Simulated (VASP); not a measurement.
# Ba2TeS (alpha-NaFeO2 type (invented)) in VASP: notebook

The runs below take Ba2TeS (alpha-NaFeO2 type (invented)) through single point, relaxation of cell and atoms, relaxation of the atoms, with LDA.

Everything below comes from runs of VASP 6.6.1. Logs are shortened: lines on timing, memory, paths and dates and some standing lists are left out, and cuts for length are marked.

### Step 1. The cell of the first run

It takes space group C2/m (No. 12, monoclinic). Conventional cell: a = 8.012 Å, b = 4.649 Å, c = 8.076 Å, α = 90.00°, β = 109.31°, γ = 90.00°. Within 4.2 Å of S (site symmetry 2/m) lie 6 Ba at 3.18 to 3.19 Å. Within 4.7 Å of Te (site symmetry 2/m) lie 6 Ba at 3.39 Å and 6 Te at 4.63 to 4.65 Å and 6 S at 4.65 to 4.66 Å. Ba (site symmetry m) has 3 S at 3.18 to 3.19 Å and 3 Te at 3.39 Å and 3 Ba at 4.37 Å within 4.4 Å.

### Step 2. Single point, LDA (strain xx of +0.005, then relaxed in part)

INCAR reads:

```
PREC = Accurate
ENCUT = 520
EDIFF = 1E-6
ISMEAR = 0
SIGMA = 0.01
LREAL = False
LASPH = True
NELM = 60
ALGO = Normal
ISIF = 2
LWAVE = False
LCHARG = False
NBANDS = 24
```

KPOINTS reads:

```
regular mesh
0
Gamma
  6 6 6
```

POSCAR reads:

```
Ba2TeS
1.0
    2.3244158870      1.3353255105      7.6219660918
   -2.3244158870      1.3353255105      7.6219660918
    0.0000000000     -2.6706510210      7.6219660918
S Te Ba
1 1 2
Direct
    1.0000000000      0.0000000000      0.0000000000
    0.5000000000      0.5000000000      0.5000000000
    0.2575786874      0.2575786874      0.2583086138
    0.7424213126      0.7424213126      0.7416913862
```

Potentials or basis: VASP PAW LDA potentials, release 64 (S, Te, Ba_sv).

Launch:

```
$ cat potpaw_LDA.64/S/POTCAR potpaw_LDA.64/Te/POTCAR potpaw_LDA.64/Ba_sv/POTCAR > POTCAR
$ mpirun -np 1 vasp_std > vasp.out
```

OUTCAR:

```text
PREC = Accurate
   ENCUT = 520
   EDIFF = 1E-6
   ISMEAR = 0
   LREAL = False
   LASPH = True
   NELM = 60
   ISIF = 2

 ion  position               nearest neighbor table
   1  0.000  0.000  0.000-   4 3.18   3 3.18   4 3.19   4 3.19   3 3.19   3 3.19
   2  0.500  0.500  0.500-   3 3.39   4 3.39   3 3.39   3 3.39   4 3.39   4 3.39
   3  0.258  0.258  0.258-   1 3.18   1 3.19   1 3.19   2 3.39   2 3.39   2 3.39   4 4.37   4 4.37
                             4 4.37
   4  0.742  0.742  0.742-   1 3.18   1 3.19   1 3.19   2 3.39   2 3.39   2 3.39   3 4.37   3 4.37
                             3 4.37

  LATTYP: Found a base centered monoclinic cell.
 ALAT       =     8.0119530630
 B/A-ratio  =     0.5802370205
 C/A-ratio  =     1.0080323122
 COS(beta)  =    -0.3306772306

  Lattice vectors:

 A1 = (   2.3244158870,   4.0059765315,   0.0000000000)
 A2 = (  -2.3244158870,   4.0059765315,   0.0000000000)
 A3 = (   0.0000000000,  -2.6706510210,   7.6219660918)

Analysis of symmetry for initial positions (statically):
=====================================================================
 Subroutine PRICEL returns:
 Original cell was already a primitive cell.

 Routine SETGRP: Setting up the symmetry group for a
 base centered monoclinic supercell.

 Subroutine GETGRP returns: Found  4 space group operations
 (whereof  4 operations were pure point group operations)
 out of a pool of  4 trial point group operations.

The static configuration has the point symmetry C_2h.

Analysis of symmetry for dynamics (positions and initial velocities):
=====================================================================
 Subroutine PRICEL returns:
 Original cell was already a primitive cell.

 Routine SETGRP: Setting up the symmetry group for a
 base centered monoclinic supercell.

 Subroutine GETGRP returns: Found  4 space group operations
 (whereof  4 operations were pure point group operations)
 out of a pool of  4 trial point group operations.

The dynamic configuration has the point symmetry C_2h.

 Subroutine INISYM returns: Found  4 space group operations
 (whereof  4 operations are pure point group operations),
 and found     1 'primitive' translations

----------------------------------------------------------------------------------------

                                     Primitive cell

  volume of cell :     141.9447

  direct lattice vectors                    reciprocal lattice vectors
     2.324415887  1.335325510  7.621966092     0.215107805  0.124813512  0.043733248
    -2.324415887  1.335325510  7.621966092    -0.215107805  0.124813512  0.043733248
     0.000000000 -2.670651021  7.621966092     0.000000000 -0.249627024  0.043733248

  length of vectors
     8.079626881  8.079626881  8.076307571     0.252512134  0.252512134  0.253428980

  position of ions in fractional coordinates (direct lattice)
     0.000000000  0.000000000  0.000000000
     0.500000000  0.500000000  0.500000000
     0.257578687  0.257578687  0.258308614
     0.742421313  0.742421313  0.741691386

  ion indices of the primitive-cell ions
   primitive index   ion index
                 1           1
                 2           2
                 3           3
                 4           4

----------------------------------------------------------------------------------------

 KPOINTS: regular mesh

Automatic generation of k-mesh.
 Grid dimensions read from file:
 generate k-points for:    6    6    6

 Generating k-lattice:

  Cartesian coordinates                     Fractional coordinates (reciprocal lattice)
     0.035851301  0.020802252  0.007288875     0.166666667 -0.000000000 -0.000000000
    -0.035851301  0.020802252  0.007288875    -0.000000000  0.166666667 -0.000000000
     0.000000000 -0.041604504  0.007288875    -0.000000000 -0.000000000  0.166666667

  Length of vectors
     0.042085356  0.042085356  0.042238163

  Shift w.r.t. Gamma in fractional coordinates (k-lattice)
     0.000000000  0.000000000  0.000000000

 Subroutine IBZKPT returns following result:
 ===========================================

 Found     68 irreducible k-points:

 Following reciprocal coordinates:
            Coordinates               Weight
  0.000000  0.000000  0.000000      1.000000
  0.166667  0.000000  0.000000      4.000000
  0.333333  0.000000 -0.000000      4.000000
  0.500000  0.000000  0.000000      2.000000
  0.166667  0.166667  0.000000      2.000000
  0.333333  0.166667  0.000000      4.000000
[... 16 lines left out ...]
 -0.333333  0.166667  0.166667      4.000000
 -0.166667  0.166667  0.166667      4.000000
 [... further k-points ...]
   k-points           NKPTS =     68   k-points in BZ     NKDIM =     68   number of bands    NBANDS=     24
   number of dos      NEDOS =    301   number of ions     NIONS =      4
   total plane-waves  NPLWV = 216000
   dimension x,y,z NGX =    60 NGY =   60 NGZ =   60
   dimension x,y,z NGXF=   120 NGYF=  120 NGZF=  120
   ions per type =               1   1   2
   NGX,Y,Z   is equivalent  to a cutoff of  12.35, 12.35, 12.35 a.u.
   NGXF,Y,Z  is equivalent  to a cutoff of  24.69, 24.69, 24.70 a.u.
 SYSTEM =  unknown system
   PREC   = accura    normal or accurate (medium, high low for compatibility)
   ISTART =      0    job   : 0-new  1-cont  2-samecut
   ICHARG =      2    charge: 1-file 2-atom 10-const
   ISPIN  =      1    spin polarized calculation?
   LNONCOLLINEAR =      F non collinear calculations
   LSORBIT =      F    spin-orbit coupling
   LASPH  =      T    aspherical Exc in radial PAW
   ENCUT  =  520.0 eV  38.22 Ry    6.18 a.u.  15.02 15.02 15.02*2*pi/ulx,y,z
   NELM   =     60;   NELMIN=  2; NELMDL= -5     # of ELM steps
   EDIFF  = 0.1E-05   stopping-criterion for ELM
   LREAL  =      F    real-space projection
   EDIFFG = 0.1E-04   stopping-criterion for IOM
   NSW    =      0    number of steps for IOM
   IBRION =     -1    ionic relax: 0-MD 1-quasi-New 2-CG
   NFREE  =      0    steps in history (QN), initial steepest desc. (CG)
   ISIF   =      2    stress and relaxation
   ISYM   =      2    0-nonsym 1-usesym 2-fastsym
   POTIM  = 0.5000    time-step for ionic-motion
   TEBEG  =    0.0;   TEEND  =   0.0 temperature during run
   PSTRESS=    0.0 pullay stress
   NELECT =      32.0000    total number of electrons
   NUPDOWN=      -1.0000    fix difference up-down
   EMIN   =  10.00;   EMAX   =-10.00  energy-range for DOS
   EFERMI =   0.00;   METHOD = LEGACY
   ISMEAR =     0;   SIGMA  =   0.01  broadening in eV -4-tet -1-fermi 0-gaus
   EFERMI_NEDOS =   21; number of points for ismear=-14 and -15
   IALGO  =     38    algorithm
   IMIX   =      4    mixing-type and parameters
     AMIX     =   0.40;   BMIX     =  1.00
     AMIX_MAG =   1.60;   BMIX_MAG =  1.00
  volume/ion in A,a.u.               =      35.49       239.47
  Fermi-wavevector in a.u.,A,eV,Ry     =   0.996365  1.882857 13.507088  0.992743
  Thomas-Fermi vector in A             =   2.128448
   LORBIT       =      0    0 simple, 1 ext, 2 COOP (PROOUT), +10 PAW based schemes
   GGA     = CA    functional components
   LHFCALC =     F    Hartree Fock is set to
   AEXX    =    0.0000 exact exchange contribution
   IVDW    =     0    specifies the selected vdW correction
   LEPSILON=     F    determine dielectric tensor
   LRPA    =     F    only Hartree local field effects (RPA)
 non-spin polarized calculation
 Gauss-broadening in eV      SIGMA  =   0.01
  energy-cutoff  :      520.00
  volume of cell :      141.94
 maximum number of plane-waves:      3843
   NGX = 29   NGY = 29   NGZ = 29

 number of electron      31.9999999 magnetization

 Free energy of the ion-electron system (eV)
  ---------------------------------------------------
  ext. energy  EPLUGINS =         0.00000000
  ---------------------------------------------------
  free energy    TOTEN  =       -20.67430785 eV

  energy without entropy =      -20.67430785  energy(sigma->0) =      -20.67430785

 E-fermi :   2.4811     XC(G=0):  -8.9894

 val. band max:        2.3680823533   @ k =   0.0000   0.0000   0.0000
 cond. band min:       3.5946841193   @ k =   0.5000   0.5000   0.0000
 fundamental gap:      1.2266017660
 Fermi energy:         2.4810723500

 k-point     1 :       0.0000    0.0000    0.0000
  band No.  band energies     occupation
      1     -24.3097      2.00000
      2     -24.2676      2.00000
      3     -10.4023      2.00000
      4      -9.4740      2.00000
      5      -9.4728      2.00000
      6      -9.4392      2.00000
[... 16 lines left out ...]
     23       7.0219      0.00000
     24       7.0730      0.00000

 k-point     2 :       0.1667    0.0000    0.0000
  band No.  band energies     occupation
      1     -24.3013      2.00000
      2     -24.2649      2.00000
      3     -10.3124      2.00000
      4      -9.6896      2.00000
      5      -9.5817      2.00000
      6      -9.5008      2.00000
[... 16 lines left out ...]
     23       6.8330      0.00000
     24       7.5146      0.00000

 k-point     3 :       0.3333    0.0000   -0.0000
  band No.  band energies     occupation
      1     -24.2829      2.00000
      2     -24.2610      2.00000
      3     -10.2398      2.00000
      4      -9.8653      2.00000
      5      -9.7626      2.00000
      6      -9.5511      2.00000
[... 16 lines left out ...]
     23       7.4600      0.00000
     24       7.9242      0.00000

 k-point     4 :       0.5000    0.0000    0.0000
  band No.  band energies     occupation
      1     -24.2702      2.00000
      2     -24.2625      2.00000
      3     -10.2931      2.00000
      4      -9.9353      2.00000
      5      -9.6746      2.00000
      6      -9.5748      2.00000
[... 16 lines left out ...]
     23       8.1820      0.00000
     24       8.2940      0.00000

 k-point     5 :       0.1667    0.1667    0.0000
  band No.  band energies     occupation
      1     -24.3008      2.00000
      2     -24.2652      2.00000
      3     -10.2995      2.00000
      4      -9.7424      2.00000
      5      -9.5500      2.00000
      6      -9.5118      2.00000
[... 451 lines left out ...]
 k-point    22 :       0.5000    0.1667    0.1667
  band No.  band energies     occupation
      1     -24.2806      2.00000
      2     -24.2633      2.00000
      3     -10.2641      2.00000
      4      -9.8771      2.00000
      5      -9.6862      2.00000
      6      -9.5574      2.00000
[... 16 lines left out ...]
     23       7.2748      0.00000
     24       7.8596      0.00000

 k-point    23 :      -0.3333    0.1667    0.1667
  band No.  band energies     occupation
      1     -24.2710      2.00000
      2     -24.2617      2.00000
      3     -10.3348      2.00000
      4      -9.8960      2.00000
      5      -9.6802      2.00000
      6      -9.5873      2.00000
[... 16 lines left out ...]
     23       8.0208      0.00000
     24       8.3236      0.00000

 k-point    24 :      -0.1667    0.1667    0.1667
  band No.  band energies     occupation
      1     -24.2838      2.00000
      2     -24.2601      2.00000
      3     -10.2553      2.00000
      4      -9.8871      2.00000
      5      -9.7406      2.00000
      6      -9.5650      2.00000
[... 16 lines left out ...]
     23       7.9831      0.00000
     24       8.1517      0.00000

 [... further k-points ...]
[... 5 lines left out ...]
  --------------------------------------------------------------------------------------
  -------------------------------------------------------------------------------------
  Total        0.2207228      0.4333776      0.3926515      0.0000000     -0.0628206      0.0000000
  in kB        2.4913718      4.8916775      4.4319888      0.0000000     -0.7090766      0.0000000
  external PRESSURE =       3.9383460 kB  Pullay stress =       0.0000000 kB

 VOLUME and BASIS-vectors are now :
 -----------------------------------------------------------------------------
  energy-cutoff  :      520.00
  volume of cell :      141.94
      direct lattice vectors                 reciprocal lattice vectors
     2.324415887  1.335325510  7.621966092     0.215107805  0.124813512  0.043733248
    -2.324415887  1.335325510  7.621966092    -0.215107805  0.124813512  0.043733248
     0.000000000 -2.670651021  7.621966092     0.000000000 -0.249627024  0.043733248

 POSITION                                       TOTAL-FORCE (eV/Angst)
 -----------------------------------------------------------------------------------
      0.00000      0.00000      0.00000         0.000000      0.000000      0.000000
      0.00000      0.00000     11.43295        -0.000000     -0.000000      0.000000
      0.00000     -0.00195      5.89533         0.000000      0.000904     -0.000541
      0.00000      0.00195     16.97057         0.000000     -0.000904      0.000541
 -----------------------------------------------------------------------------------
    total drift:                               -0.000000     -0.000000      0.000000

  FREE ENERGIE OF THE ION-ELECTRON SYSTEM (eV)
  ---------------------------------------------------
  free  energy   TOTEN  =       -20.6743078515 eV

  energy  without entropy=      -20.6743078515  energy(sigma->0) =      -20.67430785
```

It took 3.5 min on 1 thread of Intel Xeon 6975P-C (Granite Rapids), shared host; peak memory 0.5 GiB.

What came out:

* Free energy: -20.6743 eV
* Pressure: 0.4 GPa
* Band gap on the k mesh: 1.23 eV (least direct gap 1.58 eV)

Stress tensor (GPa, compression positive):
```
 0.25  0.00  0.00
 0.00  0.49 -0.07
 0.00 -0.07  0.44
```

Caveat: the cell differs from its parent crystal (strain xx of +0.005, then relaxed in part); spin-orbit coupling is left out, which moves the levels of the heavy elements. A k mesh can miss the band edges.

### Step 3. Relaxation of cell and atoms, LDA

This run uses another cell than the first one, of 38.44 Å³/atom.

INCAR reads:

```
PREC = Accurate ; ENCUT = 600
EDIFF = 1E-6 ; ISMEAR = 0
SIGMA = 0.1 ; LREAL = False
LASPH = True ; NELM = 100
ALGO = Normal ; ISIF = 3
LWAVE = False ; LCHARG = False
GGA = CA ; IBRION = 2
NSW = 100 ; EDIFFG = -0.05
```

KPOINTS reads:

```
Automatic mesh
0
Gamma
  6 6 6
```

POSCAR reads:

```
Ba2TeS
1.0
    2.3864850000      1.3778380000      7.7942290000
   -2.3864850000      1.3778380000      7.7942290000
    0.0000000000     -2.7556760000      7.7942290000
S Te Ba
1 1 2
Direct
    1.0000000000      0.0000000000      0.0000000000
    0.5000000000      0.5000000000      0.5000000000
    0.2500000000      0.2500000000      0.2500000000
    0.7500000000      0.7500000000      0.7500000000
```

Potentials or basis: VASP PAW LDA potentials, release 64 (S, Te, Ba_sv).

Launch:

```
$ cat potpaw_LDA.64/S/POTCAR potpaw_LDA.64/Te/POTCAR potpaw_LDA.64/Ba_sv/POTCAR > POTCAR
$ mpirun -np 1 vasp_std > vasp.out
```

Wall time 11 min (1 thread of Intel Xeon 6975P-C (Granite Rapids), shared host); peak memory 0.6 GiB.

It converged, with:

```yaml
Free_energy: -20.6764 eV
Relaxed_volume: 35.96 Å³/atom
Relaxed_cell: a = 8.111 Å, b = 8.111 Å, c = 8.111 Å, α = 33.38°, β = 33.38°, γ = 33.38°
Space_group_after_relaxing_to_0.1_Å: R-3m (No. 166)
Energy_gained_by_relaxing: 74.5 meV/atom
Ionic_steps: 6
Pressure_after_relaxing: -0.2 GPa
Largest_force_after_relaxing: 0.021 eV/Å
Band_gap_on_the_k_mesh: 1.28 eV (least direct gap 1.63 eV)
```

Forces in eV/Å, atoms in the order of the input:
```
S    0.000  0.000  0.000
Te   0.000  0.000  0.000
Ba   0.000  0.000  0.021
Ba   0.000  0.000 -0.021
```

Stress tensor (GPa, compression positive):
```
-0.19  0.00  0.00
 0.00 -0.19  0.00
 0.00  0.00 -0.09
```

The path:
| step | energy change (eV) | largest force (eV/Å) | pressure (GPa) | volume (Å³) |
| --- | --- | --- | --- | --- |
| 1 | 0.0000 | 1.2116 | -1.85 | 153.77 |
| 2 | -0.1808 | 0.9688 | 0.21 | 144.08 |
| 3 | -0.2072 | 0.7850 | 1.77 | 138.69 |
| 4 | -0.2945 | 0.0554 | 0.59 | 141.36 |
| 5 | -0.2960 | 0.0459 | 0.45 | 141.76 |
| 6 | -0.2981 | 0.0210 | -0.16 | 143.85 |

Final structure:
```cif
data_structure
_symmetry_space_group_name_H-M 'P 1'
_symmetry_Int_Tables_number 1
_cell_length_a 8.1109
_cell_length_b 8.1109
_cell_length_c 8.1109
_cell_angle_alpha 33.382
_cell_angle_beta 33.382
_cell_angle_gamma 33.382
_cell_volume 143.85
loop_
_atom_site_label
_atom_site_type_symbol
_atom_site_fract_x
_atom_site_fract_y
_atom_site_fract_z
_atom_site_occupancy
S1 S 0.00000 0.00000 0.00000 1
Te1 Te 0.50000 0.50000 0.50000 1
Ba1 Ba 0.25765 0.25765 0.25765 1
Ba2 Ba 0.74235 0.74235 0.74235 1
```

Levels at points of the mesh, in eV from the valence-band top:
```tsv
k point	band 13	band 14	band 15	band 16	band 17	band 18	band 19	band 20
(0.00, 0.00, 0.00)	-1.67	-0.29	0.00	0.00	2.76	2.92	2.92	3.02
(0.50, 0.00, 0.00)	-1.44	-1.37	-1.06	-0.60	2.34	2.81	4.64	5.57
(0.50, 0.50, 0.00)	-1.52	-1.13	-0.54	-0.35	1.28	4.47	4.78	4.86
(0.50, 0.50, 0.50)	-1.51	-1.51	-0.39	-0.39	2.99	3.32	3.51	3.51
```

Caveat: spin-orbit coupling is left out, which moves the levels of the heavy elements; the relaxation stopped at a loose force limit of 0.05 eV/Å, so its end isn't a converged minimum. A k mesh can miss the band edges.

[end of part 1 of 2]
